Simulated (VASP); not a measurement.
These are PBE GGA, VASP's PBE PAW potentials (set 64) (plane waves; VASP) values and carry that method's errors.

Input for VASP

**INCAR**
```
SYSTEM = Ga35CN35
PREC = Normal
ENCUT = 400
EDIFF = 1E-6
NELM = 100
ALGO = Fast
LREAL = Auto
LASPH = .TRUE.
ISMEAR = 0
SIGMA = 0.05
GGA = PE
LMAXMIX = 4
LWAVE = .FALSE.
LCHARG = .FALSE.
NELMIN = 4
ISYM = 0
NELECT = 286.0
ISPIN = 2
NUPDOWN = 2
MAGMOM = 71*0.0282
LORBIT = 11
LHYPERFINE = .TRUE.
```

POSCAR:
```
Ga35CN35
1
    4.8683178924    -8.4321738171     0.0000000000
    4.8683178924     8.4321738171     0.0000000000
    0.0000000000     0.0000000000    10.5562839808
Ga N C
35 35 1
Direct
  0.2235109154   0.1115253619   0.2490703500
  0.1108244599   0.2220488004   0.0002289000
  0.2271534446   0.1144365331   0.7480951701
  0.1144592810   0.2237387298   0.5000846676
  0.2233237798   0.4448372208   0.2507704666
  0.1113002646   0.5557713443   0.0009915177
  0.2222317921   0.4447273804   0.7505328158
  0.1117459403   0.5568807130   0.5003910810
  0.2225100213   0.7783117950   0.2505212371
  0.1109454403   0.8890624532   0.0004533001
  0.2231909287   0.7796483168   0.7496088177
  0.1139600411   0.8923307531   0.5001332970
  0.5548911471   0.1114733907   0.2488178726
  0.4443540030   0.2220444798   0.9920307788
  0.5539338019   0.1143459913   0.7481065552
  0.5534308863   0.4398058759   0.2490403401
  0.4447575356   0.5560715892   0.9994290546
  0.5545158736   0.4421214327   0.7476309462
  0.4424470086   0.5506663289   0.5024462855
  0.5541370351   0.7755249846   0.2519401173
  0.4450362229   0.8891032948   0.0003209961
  0.5554028878   0.7788801660   0.7499026440
  0.4451569986   0.8923489510   0.5000460262
  0.8893069508   0.1117595088   0.2519826903
  0.7779962176   0.2220211904   0.0001570381
  0.8891032323   0.1115935575   0.7492458108
  0.7758361467   0.2237305113   0.5001384836
  0.8884752284   0.4448029316   0.2507820523
  0.7780910258   0.5560765347   0.9994231678
  0.8891933115   0.4447805474   0.7505678463
  0.7750323447   0.5507908206   0.5024638753
  0.8881956583   0.7757065604   0.2520041075
  0.7779938458   0.8891384777   0.0012351958
  0.8903345632   0.7790542872   0.7499947430
  0.7772359316   0.8878253108   0.4991447173
  0.2020976059   0.1019004301   0.4309020784
  0.1106385515   0.2233390441   0.1876561777
  0.2181520552   0.1092095974   0.9391408313
  0.1108789231   0.2231244248   0.6885547949
  0.2198261412   0.4451702910   0.4389456321
  0.1113255720   0.5557235624   0.1891055427
  0.2214402347   0.4444527516   0.9384861635
  0.1117063750   0.5567469196   0.6889798161
  0.2227043519   0.7786560394   0.4388542944
  0.1100082708   0.8868840533   0.1877561185
  0.2222921709   0.7777343253   0.9381396032
  0.1117770229   0.8898798458   0.6885580188
  0.5664514364   0.1018553224   0.4307171955
  0.4428392231   0.2188453284   0.1813016732
  0.5578195632   0.1092930336   0.9391622234
  0.4453049274   0.2238433986   0.7076091450
  0.4430068445   0.5557648950   0.1856026064
  0.5575849817   0.4483238291   0.9391979766
  0.4433654702   0.5574755411   0.6915297794
  0.5538519520   0.7764916001   0.4400656021
  0.4435881018   0.8867349725   0.1876259753
  0.5565383599   0.7788464233   0.9383204227
  0.4448465631   0.8897772914   0.6884888781
  0.8891791904   0.1117067476   0.4399065786
  0.7796308876   0.2233537248   0.1875716000
  0.8887541321   0.1107296328   0.9380578188
  0.7788026349   0.2230985658   0.6885998071
  0.8920088776   0.4451402814   0.4389662133
  0.7798029464   0.5558834926   0.1856545435
  0.8898629609   0.4444640442   0.9384402997
  0.7809548936   0.5576424541   0.6915675693
  0.8895241947   0.7766568786   0.4400904650
  0.7776664428   0.8886340540   0.1899496776
  0.8891840312   0.7788120560   0.9384249896
  0.7779291498   0.8891881940   0.6882457973
  0.5616067929   0.4565498289   0.4328921256
```

KPOINTS:
```
Automatic mesh
0
Gamma
1 1 1
0 0 0
```

POTCAR, in this order: Ga N C (PBE.64 set). Program: vasp_gam. Read from the step before: WAVECAR.

What VASP printed:

### OSZICAR
```
       N       E                     dE             d eps       ncg     rms          rms(c)
DAV:   1    -0.415573236333E+03   -0.41557E+03   -0.21131E-05   832   0.976E-03    0.110E-02
RMM:   2    -0.415573234514E+03    0.18192E-05   -0.13844E-05   672   0.522E-03    0.112E-02
RMM:   3    -0.415573234782E+03   -0.26853E-06   -0.24617E-06   521   0.302E-03    0.509E-03
RMM:   4    -0.415573234542E+03    0.24067E-06   -0.12237E-06   400   0.165E-03
   1 F= -.41557323E+03 E0= -.41557323E+03  d E =-.334054E-05  mag=     2.0000
```

OUTCAR:
```
------------------------ aborting loop because EDIFF is reached ----------------------------------------
  FORCE on cell =-STRESS in cart. coord.  units (eV):
  Direction    XX          YY          ZZ          XY          YZ          ZX
  --------------------------------------------------------------------------------------
  Total        9.3778865     10.5273442      4.7640559     -0.7312726      0.6093465      1.0808117
  in kB       17.3362840     19.4612111      8.8069978     -1.3518557      1.1264590      1.9980257
  external PRESSURE =      15.2014977 kB  Pullay stress =       0.0000000 kB
  volume of cell :      866.68
      direct lattice vectors                 reciprocal lattice vectors
     4.868317892 -8.432173817  0.000000000     0.102704879 -0.059296690  0.000000000
     4.868317892  8.432173817  0.000000000     0.102704879  0.059296690  0.000000000
     0.000000000  0.000000000 10.556283981     0.000000000  0.000000000  0.094730305
 POSITION                                       TOTAL-FORCE (eV/Angst)
 -----------------------------------------------------------------------------------
      1.63106     -0.94428      2.62926        -0.005028      0.003126      0.008460
      1.62053      0.93786      0.00242        -0.014210      0.005266     -0.000987
      1.66297     -0.95045      7.89711        -0.001902      0.021472     -0.005679
      1.64646      0.92146      5.27904         0.008274      0.005082      0.006477
      3.25282      1.86784      2.64720        -0.000977      0.005049      0.002235
      3.24752      3.74786      0.01047        -0.003362     -0.001733     -0.011241
      3.24697      1.87612      7.92284         0.004573      0.003441     -0.008893
      3.25509      3.75345      5.28227         0.000493     -0.009991     -0.003069
      4.87232      4.68662      2.64457        -0.002721     -0.006938     -0.002643
      4.86836      6.56122      0.00479        -0.012194      0.011525      0.000172
      4.88214      4.69215      7.91308        -0.002701     -0.006255      0.002122
      4.89894      6.56336      5.27955         0.001876      0.001851      0.000958
      3.24407     -3.73898      2.62659        -0.001716     -0.012846      0.020621
      3.24424     -1.87455     10.47216         0.006191      0.001556     -0.009146
      3.25340     -3.70668      7.89723         0.010468     -0.014434     -0.005324
      4.83539     -0.95811      2.62894        -0.000460      0.002929     -0.005514
      4.87235      0.93862     10.55026         0.015443      0.012225      0.008148
      4.85195     -0.94773      7.89220         0.012526      0.014761     -0.006520
      4.83479      0.91252      5.30397         0.003351      0.011358      0.007913
      6.47322      1.86678      2.65955         0.001481     -0.002560     -0.005635
      6.49502      3.74445      0.00339        -0.006731     -0.015597      0.007664
      6.49571      1.88440      7.91619         0.005567     -0.005014      0.001602
      6.51140      3.77080      5.27863        -0.001899     -0.001824      0.007307
      4.87351     -6.55642      2.66000        -0.003575      0.001632     -0.003447
      4.86840     -4.68808      0.00166         0.007430     -0.008917      0.000900
      4.87171     -6.55610      7.90925         0.003951     -0.002831     -0.002635
      4.86621     -4.65545      5.27960         0.003027     -0.001353      0.000897
      6.49082     -3.74112      2.64733         0.003505     -0.001267     -0.006963
      6.49515     -1.87206     10.55019         0.013679      0.006424      0.018893
      6.49421     -3.74737      7.92321        -0.000704     -0.006823     -0.017459
      6.45453     -1.89084      5.30415        -0.015994      0.003017      0.007999
      8.10040     -0.94853      2.66023        -0.002213     -0.010520     -0.011105
      8.11613      0.93719      0.01304        -0.008832     -0.003762     -0.009198
      8.12712     -0.93833      7.91716        -0.000318      0.008334     -0.002221
      8.10605      0.93251      5.26911         0.006372     -0.019824      0.010957
      1.47996     -0.84488      4.54872        -0.000606     -0.016064      0.004236
      1.62591      0.95031      1.98095        -0.007703     -0.001603      0.000277
      1.59370     -0.91862      9.91384         0.002566      0.004004     -0.008383
      1.62603      0.94647      7.26858         0.004718     -0.007653      0.009476
      3.23741      1.90014      4.63363         0.003098      0.002933     -0.003262
      3.24741      3.74724      1.99625        -0.002224      0.000195     -0.013750
      3.24178      1.88048      9.90693        -0.003174      0.007230      0.002468
      3.25424      3.75266      7.27307         0.006858      0.002548      0.019528
      4.87494      4.68788      4.63267        -0.004375      0.000847     -0.002679
      4.85319      6.55075      1.98201        -0.007673      0.005344     -0.000068
      4.86845      4.68358      9.90327        -0.002884     -0.001303     -0.008236
      4.87638      6.56110      7.26861        -0.000241     -0.000309      0.001619
      3.25353     -3.91756      4.54677        -0.007012      0.004695      0.004659
      3.22129     -1.88876      1.91387        -0.003668     -0.000328     -0.019643
      3.24772     -3.78205      9.91406         0.002691      0.001853     -0.011155
      3.25763     -1.86740      7.46972        -0.021005     -0.007431      0.018840
      4.86234      0.95080      1.95927        -0.002785     -0.003769      0.001506
      4.89708     -0.92131      9.91444        -0.007132     -0.001281     -0.005001
      4.87241      0.96220      7.29998        -0.002765     -0.001372      0.012791
      6.47654      1.87734      4.64546         0.004797      0.007924     -0.003709
      6.47644      3.73669      1.98063         0.002467     -0.002656      0.004227
      6.50108      1.87454      9.90518         0.000862      0.006283     -0.005308
      6.49737      3.75173      7.26788         0.000241      0.009984      0.005442
      4.87263     -6.55578      4.64378        -0.009919     -0.002390     -0.004203
      4.88285     -4.69063      1.98006        -0.005611     -0.000770      0.001645
      4.86580     -6.56044      9.90240         0.004849      0.000984      0.000208
      4.87757     -4.68579      7.26906         0.006856      0.004370      0.005959
      6.50967     -3.76807      4.63385         0.005487      0.004129     -0.003878
      6.50255     -1.88813      1.95982        -0.004423      0.003123     -0.003064
      6.49593     -3.75568      9.90644         0.002310      0.000828      0.012460
      6.51672     -1.88301      7.30038        -0.001303     -0.002002      0.007010
      8.11150     -0.95172      4.64572        -0.000737      0.007153      0.000215
      8.11208      0.93570      2.00516        -0.000194     -0.001614     -0.014493
      8.12034     -0.93068      9.90628         0.011090      0.004930     -0.011466
      8.11606      0.93816      7.26532         0.007409     -0.000961     -0.008419
      4.95671     -0.88586      4.56973         0.006464     -0.014406      0.018505
 -----------------------------------------------------------------------------------
    total drift:                               -0.047880     -0.056069     -0.235618
  FREE ENERGIE OF THE ION-ELECTRON SYSTEM (eV)
  ---------------------------------------------------
  free  energy   TOTEN  =      -415.5732345415 eV

  energy  without entropy=     -415.5732312010  energy(sigma->0) =     -415.57323287

 total charge

# of ion       s       p       d       tot
------------------------------------------
    1        0.994   1.367   0.366   2.728
    2        0.997   1.376   0.369   2.741
    3        0.996   1.385   0.380   2.761
    4        1.000   1.387   0.373   2.760
    5        0.993   1.359   0.362   2.714
    6        0.995   1.361   0.363   2.719
    7        0.996   1.375   0.369   2.739
    8        1.000   1.384   0.374   2.758
    9        0.994   1.364   0.364   2.721
   10        0.997   1.375   0.369   2.741
   11        0.994   1.364   0.364   2.722
   12        1.001   1.387   0.373   2.761
   13        0.994   1.367   0.366   2.727
...
```
(Selected blocks of OUTCAR.)

At this cut-off the stress carries a Pulay error, which pulls relaxed volumes low. The cell is charged, with a uniform compensating background.  The supercell is sampled at Γ alone, which is coarse: total energies, pressure and levels can be off, energies of defects by several tenths of an eV.

The cell is a supercell with a defect, built from GaN (wurtzite): C_N-vac_Ga, charge -2.
